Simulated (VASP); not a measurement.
VASP runs on TaO$_{2}$ (space group P4_2/mnm) share one base input (PBEsol GGA, plane waves, VASP's PBE PAW potentials (set 64)) and change the settings named in each case.

**KPOINTS**
```
Regular mesh
0
G
 5 5 7
```

POSCAR:
```
TaO2
1.0
  4.8359680000   0.0000000000   0.0000000000
  0.0000000000   4.8359680000   0.0000000000
  0.0000000000   0.0000000000   3.1143880000
Ta O
2 4
Direct
  0.0000000000   0.0000000000   0.0000000000
  0.5000000000   0.5000000000   0.5000000000
  0.3049600000   0.3049600000   0.0000000000
  0.8049600000   0.1950400000   0.5000000000
  0.1950400000   0.8049600000   0.5000000000
  0.6950400000   0.6950400000   0.0000000000
```

**INCAR**
```
ISMEAR  =  0
LASPH  =  .TRUE.   # aspherical one-centre terms
GGA  =  PS
LMAXMIX  =  6   # l cut-off of mixed one-centre charges
ISIF  =  2   # forces and stress, cell fixed
NELM  =  100   # most electronic steps
SYSTEM  =  TaO2
SIGMA  =  0.1   # width (eV)
LREAL  =  .FALSE.   # projection in real space or not
LCHARG  =  .FALSE.
EDIFF  =  1E-6   # SCF stop (eV)
ENCUT  =  400   # plane-wave cut-off (eV)
LWAVE  =  .FALSE.
ALGO  =  Normal   # blocked Davidson
PREC  =  Accurate
```

POTCAR, in this order: Ta_pv O (PBE.64 set). Program: vasp_std.

| change | E(σ→0) (eV/atom) | pressure (GPa) | largest force (eV/Å) | −TS (eV) |
|---|---|---|---|---|
| base run | -10.2249 | -12.90 | 0.900 | -0.0253 |
| GGA removed, POTCAR Ta_pv O (LDA.64 set) | -10.6941 | -17.63 | 0.819 | -0.0252 |
| GGA_COMPAT = .FALSE., LNONCOLLINEAR = .TRUE., LSORBIT = .TRUE., MAGMOM = 0.0 0.0 0.0 0.0 0.0 0.0 0.0 0.0 0.0 0.0 0.0 0.0 0.0 0.0 0.0 0.0 0.0 0.0, program vasp_ncl | -10.4451 | -12.38 | 0.903 | -0.0262 |
| KPOINTS 2×2×3 Γ-centred mesh | -10.2369 | -13.40 | 1.099 | -0.0414 |
| LDAU = .TRUE., LDAUJ = 0 0, LDAUL = 2 -1, LDAUTYPE = 2, LDAUU = 7.0 0 | -8.3197 | … | … | … |

Task: Some entries are withheld; supply them.

Result: 
- LDAU = .TRUE., LDAUJ = 0 0, LDAUL = 2 -1, LDAUTYPE = 2, LDAUU = 7.0 0, pressure (GPa): 1.65
- LDAU = .TRUE., LDAUJ = 0 0, LDAUL = 2 -1, LDAUTYPE = 2, LDAUU = 7.0 0, largest force (eV/Å): 2.101
- LDAU = .TRUE., LDAUJ = 0 0, LDAUL = 2 -1, LDAUTYPE = 2, LDAUU = 7.0 0, −TS (eV): -0.0087

Energies of different potentials or functionals have different zeros.  Unless said otherwise, spin-orbit coupling is left out, though it shifts the bands of the heavy elements here. At 400 eV the pressure can carry a Pulay error. The runs without spin-orbit coupling are not spin-polarised, so the +U row is for a non-magnetic state. Ta has one d electron here, and with a U a magnetic state may lie lower. A U of 7 eV is unusually large for Ta 5d and serves only to show the trend.

Left out are runs that ran out of time, are held back, or changed the cell or the kind of run, fixed moments of cells without a moment, rows past the twelfth, gaps on odd meshes, pressures of charged cells and columns that move by less than the noise.

The structure was generated: TaO2 was put into an ordered model structure, which need not be its known phase. The cell was not relaxed at this level, forces remain on its atoms, its lattice was scaled by up to 2.5 %.
